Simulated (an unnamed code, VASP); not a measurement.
## SiC (SiC strained to the junction's net): VASP beside the unnamed code

Aim: how closely do two programs agree when they are given the same cell, functional and k mesh? The cell is generated by rule, not measured, and may not be a known phase. The structure shown is the end of the unnamed-code relaxation below.

Main program and level: unnamed code; plane waves, with VASP 6.6.1 beside it; PBE.

### Step 1. Starting point

The structure is cubic, space group F-43m (No. 216). Conventional cell: a = 4.386 Å, b = 4.386 Å, c = 4.386 Å, α = 90.00°, β = 90.00°, γ = 90.00°. Nearest to Si lie 4 C at 1.90 Å. C has 4 Si at 1.90 Å nearest. Farther neighbours are not listed. That group holds within 0.01 Å; judged at 0.001 Å it is R3m (No. 160).

### Step 2. The unnamed code: relaxation, PBE

The unnamed code runs on its default PAW (the set named soft_2) files.

This run makes the geometry at which the two programs are then compared.

input.yaml

```yaml
crystal:
  lattice:
    - [3.104, 0.0, 0.0]
    - [-1.552, 2.6881428533, 0.0]
    - [0.0, 0.0, 7.574599]
  atoms:
    - { symbol: Si, position: [0.0, 0.0, 0.0] }
    - { symbol: C, position: [0.0, 0.0, 0.25] }
    - { symbol: Si, position: [0.3333333333, 0.6666666667, 0.3333333333] }
    - { symbol: C, position: [0.3333333333, 0.6666666667, 0.5833333333] }
    - { symbol: Si, position: [0.6666666667, 0.3333333333, 0.6666666667] }
    - { symbol: C, position: [0.6666666667, 0.3333333333, 0.9166666667] }
kpoints:
  mp_grid: { grid: [12, 12, 4] }
scf:
  occupations: { method: fermi_dirac, width: 0.1 }
  max_iter: 150
hamiltonian:
  xc: pbe
relax:
  f_tol: 0.01
  max_steps: 40
  cell: { fix: [a, b, angles] }
```

Launch:

```
$ dft run input.yaml --threads 4 --pin off --max-ram 16384MiB --backend cpu --events-out ev --progress --plain --runs-dir out
```

Numbers of over 12 decimals in the logs are rounded to 6 here.

The log of the run:

```text
Engine: dft, aarch64-unknown-linux-gnu
Pseudopotentials: kind: paw
Pseudopotential: Si, paw, valence charge 4, recommended cutoff 420 eV (normal), Si.paw
Pseudopotential: C, paw, valence charge 4, recommended cutoff 420 eV (normal), C.paw
Functional definition: PBE
  parameter kappa = 0.804
  parameter beta = 0.066725
  exchange = pbe_x(kappa = kappa, mu = beta*pi^2/3)
  correlation = pbe_c(beta = beta)
Crystal: 6 atoms, lattice volume = 63.202 Å³
Basis set: ecut = 420 eV, 1249 PW (Γ), exchange–correlation on 48×48×108 points (8 copies of the dense FFT grid, shifted against one another)
Bands: 18, of which v1, the nominal top of the filled ones, is band 12 counted from 1 (11 counted from 0)
Symmetry: 18 space group operations
Space group: R3m (ITA 160), of the structure as read, at distance tolerance 4.0e-5 Å
k-points: 69 of 576 (time reversal used)
Non-local potential: Si, projectors of the file, l = 0: 2, l = 1: 2, l = 2: 2
Non-local potential: C, projectors of the file, l = 0: 2, l = 1: 2, l = 2: 1
PAW form: soft (Blöchl's): semilocal exchange-correlation on the pseudo side does not see the compensation charge
PAW one-centre angular grid: Si, 110 points (default); XC on 64 Gauss nodes
PAW one-centre angular grid: C, 110 points (default); XC on 64 Gauss nodes
Initial density: superposition of atomic densities (neutral atoms: chi_scale 0, normalization atom), corrected by the library's trained network
Initial wavefunctions: pseudopotential atomic-orbital guess
Functional: x = pbe(κ = 0.804, μ = 0.219515), c = pbe(β = 0.066725)
SCF iter   1: F=—  HF=-2661.479238 eV  |F-HF|=—  |Δ(HF+E_count)|=         —  Δρ=2.41e-3  dr2=3.92e-3  ethr=1.77e-3  ⟨swp⟩=5.8  Hψ=7145  notcnv=0
preconditioner: auto → none  [insulator: Δε(μ)=1.336 eV  Ē_g=11.832 eV  σ=0.100 eV  W_gap=1.00  n_scr=4 (ndim 8)  ℏωp=22.9 eV  f_vac=0.000  D(μ)=0.00/eV (n_scr^D=0)  ε∞_Penn≈4.7]
SCF iter   2: F=—  HF=-2661.479205 eV  |F-HF|=—  |Δ(HF+E_count)|=   3.32e-5  Δρ=5.54e-4  dr2=5.97e-5  ethr=1.63e-5  ⟨swp⟩=2.3  Hψ=2599  notcnv=0
SCF iter   3: F=—  HF=-2661.479366 eV  |F-HF|=—  |Δ(HF+E_count)|=   1.61e-4  Δρ=2.58e-4  dr2=1.22e-5  ethr=2.49e-7  ⟨swp⟩=2.8  Hψ=1994  notcnv=0
iter 4 did not close the SCF: its close was put off for the readings that it lacked (scf_convergence_deferred on its scf_iter line)
SCF iter   4: F=-2661.479412 eV  HF=-2661.479412 eV  |F-HF|=1.92e-7  |Δ(HF+E_count)|=   4.62e-5  Δρ=1.37e-5  dr2=5.27e-8  ethr=5.10e-8  ⟨swp⟩=2.0  Hψ=1944  notcnv=0
iter 5 did not close the SCF: its close was put off for the readings that it lacked (scf_convergence_deferred on its scf_iter line)
SCF iter   5: F=-2661.479412 eV  HF=-2661.479412 eV  |F-HF|=7.80e-10  |Δ(HF+E_count)|=   2.17e-7  Δρ=1.49e-6  dr2=8.94e-10  ethr=2.20e-10  ⟨swp⟩=2.0  Hψ=1973  notcnv=0
SCF iter   6: F=-2661.479412 eV  HF=-2661.479412 eV  |F-HF|=2.91e-11  |Δ(HF+E_count)|=  9.09e-10  Δρ=2.19e-7  dr2=1.73e-11  ethr=3.73e-12  ⟨swp⟩=1.4  Hψ=3481  notcnv=0
SCF 1 converged in 6 iterations: F = -2661.479412 eV  dr2 = 1.73e-11
  greatest PAW one-centre occupation: 0.643 electrons in one spin orbital (limit 2), on the C atom at site 5 (counted from 0), in its partial waves of l = 0
relax step   1: F+E_penalty+E_count = -2661.47941226 eV  Δ(F+E_penalty+E_count) = +0.000e0 eV  max|allowed force component| = 3.297e-2 eV/Å  Δτ_max = 0.0000 Å  P = -0.643 GPa  Ω = 63.202 Å³  fix = [a, b, alpha, beta, gamma]  reactions: a -1.300, b -1.300 GPa  (6 SCF iters, dr2 threshold 1.00e-7 eV, accepted)
[...]
relax step   5: F+E_penalty+E_count = -2661.47961919 eV  Δ(F+E_penalty+E_count) = +8.844e-6 eV  max|allowed force component| = 4.043e-6 eV/Å  Δτ_max = 0.0000 Å  P = -0.864 GPa  Ω = 63.268 Å³  energy of the carried Pulay correction = -1.007e-5 eV  fix = [a, b, alpha, beta, gamma]  reactions: a -1.297, b -1.297 GPa  (7 SCF iters, dr2 threshold 7.83e-9 eV, accepted)
[...]
relax step   6: F+E_penalty+E_count = -2661.47961919 eV  Δ(F+E_penalty+E_count) = +1.819e-12 eV  max|allowed force component| = 4.033e-6 eV/Å  Δτ_max = 0.0000 Å  P = -0.864 GPa  Ω = 63.268 Å³  fix = [a, b, alpha, beta, gamma]  reactions: a -1.297, b -1.297 GPa  stress off target by 7.14e-4 GPa on what of the cell is left free  SCF on the basis re-selected at this cell (its energy is not comparable with the rows above)  (11 SCF iters)
basis re-selected at this cell: Δ(F+E_penalty+E_count) = +1.819e-12 eV, ΔP = +0.000 GPa vs the last step (what re-selecting the basis moved, of the pressure what is left beyond the Pulay correction that the steps carried, after the strain that the cell walked since its last selection, with what the two solves' SCF thresholds leave and, on support functions, any second-order correction that the steps lacked; it is no  [...]
SCF converged after 11 iterations
Free energy (F): -2661.479619 eV
Harris-Foulkes:  -2661.479619 eV  (|F-HF|=4.55e-13)
Internal energy: -2661.479565 eV  (E = F + TS)
E sigma→0 (E₀):  -2661.479592 eV
Entropy (-TS):   -0.000054 eV (-0.009 meV/atom)
Fermi energy:    10.023106 eV
--- Per-component energies (eV) ---
  E_band       = 81.552984
  E_kinetic    = 404.093395
  E_local      = -316.698574  (includes V_loc(G=0)·N_el)
  E_nonlocal   = 154.844029
  E_hartree    = 96.731563
  E_xc         = -315.493054
  E_vxc        = -326.785641  (∫ρ·V_xc dr)
  E_paw        = -1836.006010  (= ΣΔE_a)
  E_vpaw       = -27.363387  (= ΣTr[D̂ρ^β])
  E_aug_tail   = 0.000035  (compensation charges beyond the density's cutoff)
  E_ewald      = -848.950949
  E_smearing   = -0.000054  (= −TS)
  E_closure    = 0.000000  (closes the sum)
  Σ components = -2661.479619   (vs F -2661.479619, Δ=0.00e0)
--- Forces (eV/Å), atoms counted from 1 ---
  atom   1  Si     0.00000000     0.00000000    -0.00000399
  atom   2  C     -0.00000000    -0.00000000     0.00000408
  atom   3  Si     0.00000000     0.00000000    -0.00000399
  atom   4  C      0.00000000    -0.00000000     0.00000408
  atom   5  Si     0.00000000     0.00000000    -0.00000399
  atom   6  C     -0.00000000    -0.00000000     0.00000408
  max |Σ_I F_I| component: 2.53e-7 eV/Å
--- Stress (GPa, compression-positive) ---
       -1.296626       0.000000       0.000000
       -0.000000      -1.296626      -0.000000
        0.000000      -0.000000       0.000714
  P = ⅓ Tr σ = -0.8642 GPa (-8.642 kbar)
--- Relaxed structure (4 steps of the walk, 4 accepted, 2 SCFs on fresh bases) ---
  F+E_penalty+E_count = -2661.47961919 eV   max|allowed force component| = 4.033e-6 eV/Å   (the final SCF, on the basis selected at the relaxed cell)
  cell:  # Å, volume = 63.2680 Å³
    - [3.104000, 0, 0]
    - [-1.552000, 2.688143, 0]
    - [0, 0, 7.582462]
  atoms:
    - { symbol: Si, position: [0, 0, -8.380453960726817e-5] }
    - { symbol: C, position: [0, 0, 0.250084] }
    - { symbol: Si, position: [0.333333, 0.666667, 0.333250] }
    - { symbol: C, position: [0.333333, 0.666667, 0.583417] }
    - { symbol: Si, position: [0.666667, 0.333333, 0.666583] }
    - { symbol: C, position: [0.666667, 0.333333, 0.916750] }
```

It took 9.8 s on 4 threads of Arm Neoverse V2, shared host; peak memory 0.42 GiB.

### Step 3. VASP: single point, PBE

The same cell, functional, mesh and smearing now go to VASP, with its own data sets.

Lines of VASP's logs that name or quote its potential files are left out.

INCAR

```
SYSTEM = SiC
PREC = Accurate
ENCUT = 600
EDIFF = 1E-06
NELM = 120
ISMEAR = -1
SIGMA = 0.1
LREAL = .FALSE.
ALGO = Normal
GGA = PE
NBANDS = 18
LORBIT = 11
LWAVE = .FALSE.
LCHARG = .FALSE.
ISIF = 2
LASPH = .TRUE.
GGA_COMPAT = .FALSE.
EFERMI = MIDGAP
KPAR = 2
```

POSCAR

```
SiC
1.0
    3.1040000000      0.0000000000      0.0000000000
   -1.5520000000      2.6881428533      0.0000000000
    0.0000000000      0.0000000000      7.5824617214
Si C
3 3
Direct
    0.0000000000      0.0000000000      0.9999161955
    0.3333333333      0.6666666667      0.3332495288
    0.6666666667      0.3333333333      0.6665828621
    0.0000000000      0.0000000000      0.2500838045
    0.3333333333      0.6666666667      0.5834171379
    0.6666666667      0.3333333333      0.9167504712
```

KPOINTS

```
Automatic mesh
0
Gamma
12 12 4
0 0 0
```

Potentials, in the order of the species: Si and C (PBE family, release 64).

Launch:

```
$ mpirun -np 2 vasp_std
```

The log of the run:

```text
[banner, memory and clock lines left out]
running    2 mpi-ranks, on    1 nodes
 distrk:  each k-point on    1 cores,    2 groups
 distr:  one band on    1 cores,    1 groups

 POSCAR found type information on POSCAR SiC
 POSCAR found :  2 types and       6 ions
 LDA part: xc-table for (Slater+PW92), standard interpolation
 POSCAR, INCAR and KPOINTS ok, starting setup
 FFT: planning ... GRIDC
 FFT: planning ... GRID_SOFT
 FFT: planning ... GRID
 WAVECAR not read
 entering main loop
       N       E                     dE             d eps       ncg     rms          rms(c)
DAV:   1     0.657511612079E+02    0.65751E+02   -0.12359E+04  2484   0.132E+03
DAV:   2    -0.453064751500E+02   -0.11106E+03   -0.10655E+03  3198   0.212E+02
DAV:   3    -0.505397020044E+02   -0.52332E+01   -0.52177E+01  3226   0.461E+01
DAV:   4    -0.505907569864E+02   -0.51055E-01   -0.51013E-01  3536   0.506E+00
DAV:   5    -0.505912628734E+02   -0.50589E-03   -0.50575E-03  3314   0.476E-01    0.149E+01
DAV:   6    -0.453243722017E+02    0.52669E+01   -0.17387E+01  3058   0.207E+01    0.660E+00
DAV:   7    -0.452092129297E+02    0.11516E+00   -0.13983E+00  3568   0.631E+00    0.294E+00
DAV:   8    -0.451866015801E+02    0.22611E-01   -0.76009E-02  2876   0.166E+00    0.751E-01
DAV:   9    -0.451853668998E+02    0.12347E-02   -0.11297E-02  3094   0.658E-01    0.144E-01
DAV:  10    -0.451857443001E+02   -0.37740E-03   -0.93389E-04  3202   0.184E-01    0.610E-02
DAV:  11    -0.451857754625E+02   -0.31162E-04   -0.15410E-04  3232   0.816E-02    0.127E-02
DAV:  12    -0.451857772999E+02   -0.18374E-05   -0.54372E-06  3062   0.152E-02    0.377E-03
DAV:  13    -0.451857778035E+02   -0.50361E-06   -0.21394E-07  1850   0.332E-03
   1 F= -.45185778E+02 E0= -.45185751E+02  d E =-.541129E-04
```

Hardware: 2 MPI ranks of Intel Xeon Platinum 8559C (Emerald Rapids), shared host.

Parts of OUTCAR (step 3):

```text
ion  position               nearest neighbor table
   1  0.000  0.000  1.000-   4 1.90   6 1.90   6 1.90   6 1.90   2 3.10   2 3.10   2 3.10   3 3.10
                             3 3.10   3 3.10
   2  0.333  0.667  0.333-   5 1.90   4 1.90   4 1.90   4 1.90   3 3.10   3 3.10   1 3.10   1 3.10
                             1 3.10   3 3.10
   3  0.667  0.333  0.667-   6 1.90   5 1.90   5 1.90   5 1.90   2 3.10   2 3.10   2 3.10   1 3.10
                             1 3.10   1 3.10
   4  0.000  0.000  0.250-   1 1.90   2 1.90   2 1.90   2 1.90
   5  0.333  0.667  0.583-   2 1.90   3 1.90   3 1.90   3 1.90
   6  0.667  0.333  0.917-   3 1.90   1 1.90   1 1.90   1 1.90

  LATTYP: Found a hexagonal cell.
 ALAT       =     3.1040000000
 C/A-ratio  =     2.4428033896

 Subroutine GETGRP returns: Found  6 space group operations
 (whereof  6 operations were pure point group operations)

The static configuration has the point symmetry C_3v.

 Found     69 irreducible k-points:

   k-points           NKPTS =     69   k-points in BZ     NKDIM =     69   number of bands    NBANDS=     18

   dimension x,y,z NGX =    28 NGY =   28 NGZ =   64
   dimension x,y,z NGXF=    56 NGYF=   56 NGZF=  128

   ENCUT  =  600.0 eV  44.10 Ry    6.64 a.u.   6.20  6.20 15.14*2*pi/ulx,y,z

   NELECT =      24.0000    total number of electrons

 k-points in reciprocal lattice and weights: Automatic mesh
   0.00000000  0.00000000  0.00000000       0.002
   0.08333333  0.00000000  0.00000000       0.010
   0.16666667 -0.00000000  0.00000000       0.010
   0.25000000  0.00000000  0.00000000       0.010
   0.33333333 -0.00000000  0.00000000       0.010
   0.41666667 -0.00000000  0.00000000       0.010
   0.50000000  0.00000000  0.00000000       0.005
   0.08333333  0.08333333  0.00000000       0.010
   0.16666667  0.08333333  0.00000000       0.021
[...]
0.33333333  0.25000000  0.50000000       0.021
   0.33333333  0.33333333  0.50000000       0.003

 average (electrostatic) potential at core
       1 -80.6357       2 -80.6357       3 -80.6357       4 -45.0556       5 -45.0556
       6 -45.0556

 E-fermi :   8.6746

 k-point     1 :       0.0000    0.0000    0.0000
  band No.  band energies     occupation
    ...
      8       7.0383      2.00000
      9       7.0383      2.00000
     10       7.8855      1.99925
     11       7.8855      1.99925
     12       7.9109      1.99904
     13      13.3747      0.00000
     14      13.3747      0.00000
     15      13.9029      0.00000
     16      15.0523      0.00000
     17      15.0537      0.00000
    ...

 k-point     2 :       0.0833    0.0000    0.0000
  band No.  band energies     occupation
    ...
      8       6.7562      2.00000
      9       7.1675      2.00000
     10       7.2866      2.00000
     11       7.7288      1.99984
     12       7.8402      1.99952
     13      13.5054      0.00000
     14      13.7772      0.00000
     15      14.1812      0.00000
     16      14.9894      0.00000
     17      15.0456      0.00000
    ...

 k-point     3 :       0.1667   -0.0000    0.0000
  band No.  band energies     occupation
    ...
      8       5.9131      2.00000
      9       6.0751      2.00000
     10       7.0112      2.00000
     11       7.3466      2.00000
     12       7.6195      1.99995
     13      12.6258      0.00000
     14      13.9347      0.00000
     15      14.2205      0.00000
     16      15.0959      0.00000
     17      15.5159      0.00000
    ...

  Total       -0.5846876     -0.5846876     -0.0699147      0.0000000      0.0000000      0.0000000
  in kB      -14.8064245    -14.8064245     -1.7704962      0.0000000      0.0000000      0.0000000
  external PRESSURE =     -10.4611150 kB  Pullay stress =       0.0000000 kB

  energy-cutoff  :      600.00
  volume of cell :       63.27
      direct lattice vectors                 reciprocal lattice vectors
     3.104000000  0.000000000  0.000000000     0.322164948  0.186002020  0.000000000
    -1.552000000  2.688142853  0.000000000     0.000000000  0.372004039  0.000000000
     0.000000000  0.000000000  7.582461721     0.000000000  0.000000000  0.131883290

 POSITION                                       TOTAL-FORCE (eV/Angst)
 -----------------------------------------------------------------------------------
      0.00000      0.00000      7.58183         0.000000      0.000000      0.000019
     -0.00000      1.79210      2.52685         0.000000      0.000000      0.000019
      1.55200      0.89605      5.05434         0.000000      0.000000      0.000019
      0.00000      0.00000      1.89625        -0.000000     -0.000000     -0.000019
     -0.00000      1.79210      4.42374        -0.000000     -0.000000     -0.000019
      1.55200      0.89605      6.95123        -0.000000     -0.000000     -0.000019
 -----------------------------------------------------------------------------------
    total drift:                                0.000000     -0.000000      0.000037

  FREE ENERGIE OF THE ION-ELECTRON SYSTEM (eV)
  ---------------------------------------------------
  free  energy   TOTEN  =       -45.1857778035 eV

  energy  without entropy=      -45.1857236906  energy(sigma->0) =      -45.18575075

 total charge
# of ion       s       p       d       tot
------------------------------------------
    1        0.706   0.958   0.000   1.664
    2        0.706   0.958   0.000   1.664
    3        0.706   0.958   0.000   1.664
    4        0.834   1.692   0.000   2.525
    5        0.834   1.692   0.000   2.525
    6        0.834   1.692   0.000   2.525
--------------------------------------------------
tot          4.619   7.948   0.000  12.567

[... 3 further parts left out ...]
```

The run ends at a pressure of -1.05 GPa.

### Step 4. Comparison

Known differences besides the potentials themselves: the cutoff is 420 eV in the unnamed code and 600 eV in VASP; the unnamed code's pressure holds a Pulay correction, VASP's none. Total energies have different zeros and are not compared.

Compared:

```
              quantity  unnamed  VASP  difference
        pressure (GPa)   -0.86  -1.05       +0.18
gap on the k mesh (eV)   1.360  1.358      +0.002
```

A gap on the mesh is an upper bound, since the band edges may lie between its points.

### Step 5. Outcome

```json
{
 "difference in gap on the k mesh (single point, PBE)": "0.0017 eV"
}
```

**Reading.** The difference in gap on the k mesh is 0.0017 eV (single point, PBE), within the 0.08 eV picked in this series as the mark of a large difference. 1 further pair of this series is not shown here. How closely two codes agree says nothing of how well the functional describes the real material.

[Lines on the potential files, build, host, timing and source positions are cut from VASP's logs without a mark.]

[Logs are printed without paths, hosts, clocks, repeated set-up lines and the standing remarks that a program may print on its own settings, such as how far it seeks lower states.]

[Hosts, paths, dates, database ids (printed as entryN), source tags and the programs' standing remarks are cut or masked in the printed files.]

[VASP runs that did not converge can be left out without a line of their own.]
